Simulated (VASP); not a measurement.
**MgO6Sb2 (space group P4_2/mnm): computed properties**

Level of theory: r2SCAN meta-GGA, VASP's PBE PAW potentials (set 64) (plane waves; VASP).

```json
{
 "space_group": "P4_2/mnm (136)",
 "cell": "a = b = 4.6628 Å, c = 9.2606 Å, α = β = γ = 90.00°",
 "volume_per_atom": "11.19 Å³/atom",
 "band gap (over mesh and band path)": "2.03 eV",
 "smallest direct gap (over mesh and band path)": "2.03 eV",
 "band_edge_character": "direct, Γ to Γ",
 "density": "6.00 g/cm³"
}
```

MgO6Sb2 has the tetragonal space group P4₂/mnm (No. 136), Pearson symbol tP18. Lattice parameters: a = 4.6628 Å, b = 4.6628 Å, c = 9.2606 Å, α = 90.00°, β = 90.00°, γ = 90.00°. Mg on 2a is surrounded by 6 O at 2.042–2.058 Å (octahedral). Sb on 4e is coordinated by 6 O at 1.981–1.996 Å and 1 Sb at 3.104 Å. O1 on 8j has 2 Sb at 1.981–1.990 Å and 1 Mg at 2.058 Å (trigonal planar). O2 on 4f is surrounded by 2 Sb at 1.996 Å and 1 Mg at 2.042 Å (trigonal planar). (Neighbours: up to the widest gap in distance over summed covalent radii, below 1.35, at either atom; cation-cation and far metal-metal contacts left out.)

Unless said otherwise, spin-orbit coupling is left out, though it shifts the bands of the heavy elements here.

The structure comes from a computed database's MgO6Sb2 entry (P4_2/mnm); how it stands against other phases isn't given here. It was relaxed first. Symmetry was kept, so distortions that lower it aren't found.
